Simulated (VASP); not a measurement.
# Zn3Cd (R-3m) in VASP: single point with PBE

Aim: the single point of Zn3Cd with PBE.

Everything below comes from runs of VASP 6.6.1. Logs are shortened: lines on timing, memory, paths and dates and some standing lists are left out, and cuts for length are marked.

## 1. The structure

It takes space group R-3m (No. 166, trigonal). The conventional cell has a = 5.981 Å, b = 5.981 Å, c = 6.705 Å, α = 90.00°, β = 90.00°, γ = 120.00°. Zn (site symmetry 2/m) is surrounded by 4 Cd at 2.82 to 2.99 Å and 8 Zn at 2.82 to 2.99 Å. Cd (site symmetry -3m) has 12 Zn at 2.82 to 2.99 Å as nearest neighbours.

The cell was built by a generator and needn't be a form met in nature.

## 2. Single point, PBE

The input, INCAR:

```
SYSTEM = Zn3Cd
ALGO = Normal
EDIFF = 1E-6
ENCUT = 520
GGA = PE
ISIF = 2
ISMEAR = 0
LASPH = .TRUE.
LCHARG = .FALSE.
LREAL = .FALSE.
LWAVE = .FALSE.
NBANDS = 58
NELM = 100
PREC = Accurate
SIGMA = 0.1
```

The input, KPOINTS:

```
k-points
0
G
  9 9 9
  0 0 0
```

The input, POSCAR:

```
Zn3Cd
1.0
    2.9905968969      1.7266219235      4.4697110310
   -2.9905968969      1.7266219235      4.4697110310
    0.0000000000     -3.4532438469      4.4697110310
Zn Cd
6 2
Direct
    0.7499887426      0.2500310641      0.7499887426
    0.7499887426      0.7499887426      0.2500310641
    0.2500310641      0.7499887426      0.7499887426
    0.2500112574      0.7499689359      0.2500112574
    0.7499689359      0.2500112574      0.2500112574
    0.2500112574      0.2500112574      0.7499689359
    0.2499846740      0.2499846740      0.2499846740
    0.7500153260      0.7500153260      0.7500153260
```

Potentials or basis: VASP PAW PBE potentials, release 64 (Zn, Cd).

Command:

```sh
cat potpaw_PBE.64/Zn/POTCAR potpaw_PBE.64/Cd/POTCAR > POTCAR
mpirun -np 1 vasp_std > vasp.out
```

OUTCAR:

```text
SYSTEM = Zn3Cd
   EDIFF = 1E-6
   ENCUT = 520
   GGA = PE
   ISIF = 2
   ISMEAR = 0
   LASPH = .TRUE.
   LREAL = .FALSE.
   NELM = 100
   PREC = Accurate

 ion  position               nearest neighbor table
   1  0.750  0.250  0.750-   8 2.82   5 2.82   6 2.82   5 2.82   6 2.82   8 2.82   3 2.99   2 2.99
                             7 2.99   7 2.99   3 2.99   2 2.99
   2  0.750  0.750  0.250-   8 2.82   5 2.82   4 2.82   5 2.82   4 2.82   8 2.82   1 2.99   3 2.99
                             7 2.99   7 2.99   3 2.99   1 2.99
   3  0.250  0.750  0.750-   8 2.82   4 2.82   6 2.82   4 2.82   6 2.82   8 2.82   1 2.99   2 2.99
                             7 2.99   7 2.99   1 2.99   2 2.99
   4  0.250  0.750  0.250-   7 2.82   3 2.82   2 2.82   3 2.82   2 2.82   7 2.82   5 2.99   6 2.99
                             8 2.99   8 2.99   5 2.99   6 2.99
   5  0.750  0.250  0.250-   7 2.82   1 2.82   2 2.82   1 2.82   2 2.82   7 2.82   4 2.99   6 2.99
                             8 2.99   8 2.99   4 2.99   6 2.99
   6  0.250  0.250  0.750-   7 2.82   1 2.82   3 2.82   3 2.82   1 2.82   7 2.82   5 2.99   4 2.99
                             8 2.99   8 2.99   5 2.99   4 2.99
   7  0.250  0.250  0.250-   6 2.82   4 2.82   5 2.82   6 2.82   4 2.82   5 2.82   2 2.99   2 2.99
                             1 2.99   3 2.99   1 2.99   3 2.99
   8  0.750  0.750  0.750-   2 2.82   1 2.82   3 2.82   2 2.82   1 2.82   3 2.82   6 2.99   6 2.99
                             4 2.99   5 2.99   4 2.99   5 2.99

  LATTYP: Found a trigonal (rhomboedric) cell.
 ALAT       =     5.6482926418
 COS(alpha) =     0.4393247661

  Lattice vectors:

 A1 = (   2.9905968969,   1.7266219235,   4.4697110310)
 A2 = (  -2.9905968969,   1.7266219235,   4.4697110310)
 A3 = (   0.0000000000,  -3.4532438469,   4.4697110310)

Analysis of symmetry for initial positions (statically):
=====================================================================
 Subroutine PRICEL returns:
 Original cell was already a primitive cell.

 Routine SETGRP: Setting up the symmetry group for a
 trigonal (rhombohedral) supercell.

 Subroutine GETGRP returns: Found 12 space group operations
 (whereof 12 operations were pure point group operations)
 out of a pool of 12 trial point group operations.

The static configuration has the point symmetry D_3d.

Analysis of symmetry for dynamics (positions and initial velocities):
=====================================================================
 Subroutine PRICEL returns:
 Original cell was already a primitive cell.

 Routine SETGRP: Setting up the symmetry group for a
 trigonal (rhombohedral) supercell.

 Subroutine GETGRP returns: Found 12 space group operations
 (whereof 12 operations were pure point group operations)
 out of a pool of 12 trial point group operations.

[... 125 lines left out ...]
   EMIN   =  10.00;   EMAX   =-10.00  energy-range for DOS
   EFERMI =   0.00;   METHOD = LEGACY
   ISMEAR =     0;   SIGMA  =   0.10  broadening in eV -4-tet -1-fermi 0-gaus
   EFERMI_NEDOS =   21; number of points for ismear=-14 and -15
   IALGO  =     38    algorithm
   IMIX   =      4    mixing-type and parameters
     AMIX     =   0.40;   BMIX     =  1.00
     AMIX_MAG =   1.60;   BMIX_MAG =  1.00
  volume/ion in A,a.u.               =      17.31       116.81
  Fermi-wavevector in a.u.,A,eV,Ry     =   1.448894  2.738013 28.562629  2.099294
  Thomas-Fermi vector in A             =   2.566683
   LORBIT       =      0    0 simple, 1 ext, 2 COOP (PROOUT), +10 PAW based schemes
   GGA     = PE    functional components
   LHFCALC =     F    Hartree Fock is set to
   AEXX    =    0.0000 exact exchange contribution
   IVDW    =     0    specifies the selected vdW correction
   LEPSILON=     F    determine dielectric tensor
   LRPA    =     F    only Hartree local field effects (RPA)
 non-spin polarized calculation
 Gauss-broadening in eV      SIGMA  =   0.10
  energy-cutoff  :      520.00
  volume of cell :      138.48
 maximum number of plane-waves:      3748
 NGX is ok and might be reduce to    42
   NGX = 21   NGY = 21   NGZ = 21

 number of electron      95.9999954 magnetization

 Free energy of the ion-electron system (eV)
  ---------------------------------------------------
  ext. energy  EPLUGINS =         0.00000000
  ---------------------------------------------------
  free energy    TOTEN  =        -7.52322305 eV

  energy without entropy =       -7.50973013  energy(sigma->0) =       -7.51647659

 E-fermi :   2.8086     XC(G=0): -11.2472

 val. band max:        2.8036367860   @ k =  -0.4444   0.4444   0.3333
 cond. band min:       2.8128893708   @ k =  -0.4444   0.3333   0.2222
 fundamental gap:      0.0092525847
 Fermi energy:         2.8086498380

 k-point     1 :       0.0000    0.0000    0.0000
  band No.  band energies     occupation
      1      -6.8620      2.00000
      2      -6.5921      2.00000
      3      -6.5921      2.00000
      4      -6.5634      2.00000
      5      -6.5634      2.00000
      6      -6.5569      2.00000
[... 1453 lines left out ...]
     57       7.1628      0.00000
     58       7.8989      0.00000

 [... further k-points ...]

------------------------ aborting loop because EDIFF is reached ----------------------------------------

  FORCE on cell =-STRESS in cart. coord.  units (eV):
  Direction    XX          YY          ZZ          XY          YZ          ZX
  --------------------------------------------------------------------------------------
  -------------------------------------------------------------------------------------
  Total        0.2629455      0.2629455      0.3490857      0.0000000      0.0000000      0.0000000
  in kB        3.0422194      3.0422194      4.0388417      0.0000000      0.0000000      0.0000000
  external PRESSURE =       3.3744269 kB  Pullay stress =       0.0000000 kB

 VOLUME and BASIS-vectors are now :
 -----------------------------------------------------------------------------
  energy-cutoff  :      520.00
  volume of cell :      138.48
      direct lattice vectors                 reciprocal lattice vectors
     2.990596897  1.726621923  4.469711031     0.167190704  0.096527598  0.074576037
    -2.990596897  1.726621923  4.469711031    -0.167190704  0.096527598  0.074576037
     0.000000000 -3.453243847  4.469711031     0.000000000 -0.193055196  0.074576037

 POSITION                                       TOTAL-FORCE (eV/Angst)
 -----------------------------------------------------------------------------------
      1.49517     -0.86324      7.82203         0.000168     -0.000097      0.000178
      0.00000      1.72648      7.82203         0.000000      0.000194      0.000178
     -1.49517     -0.86324      7.82203        -0.000168     -0.000097      0.000178
     -1.49517      0.86324      5.58710        -0.000168      0.000097     -0.000178
      1.49517      0.86324      5.58710         0.000168      0.000097     -0.000178
      0.00000     -1.72648      5.58710         0.000000     -0.000194     -0.000178
      0.00000      0.00000      3.35208         0.000000      0.000000      0.000254
      0.00000      0.00000     10.05706         0.000000     -0.000000     -0.000254
 -----------------------------------------------------------------------------------
    total drift:                                0.000000      0.000000      0.000000

  FREE ENERGIE OF THE ION-ELECTRON SYSTEM (eV)
  ---------------------------------------------------
  free  energy   TOTEN  =        -7.5232230519 eV

  energy  without entropy=       -7.5097301277  energy(sigma->0) =       -7.51647659
```

It took 5.5 min on 1 thread of Intel Xeon 6975P-C (Granite Rapids), shared host; peak memory 0.6 GiB.

Results:

```
Free energy            : -7.5232 eV
Pressure               : 0.3 GPa
Band gap on the k mesh : none (metal or under the smearing width)
```

Stress tensor (GPa, compression positive):
```
0.30 0.00 0.00
0.00 0.30 0.00
0.00 0.00 0.40
```

Levels at points of the mesh, in eV from the Fermi level:
```
           k point  band 46  band 47  band 48  band 49  band 50  band 51
(0.00, 0.00, 0.00)    -1.85    -1.85    -1.56    -0.84    -0.84    -0.81
```
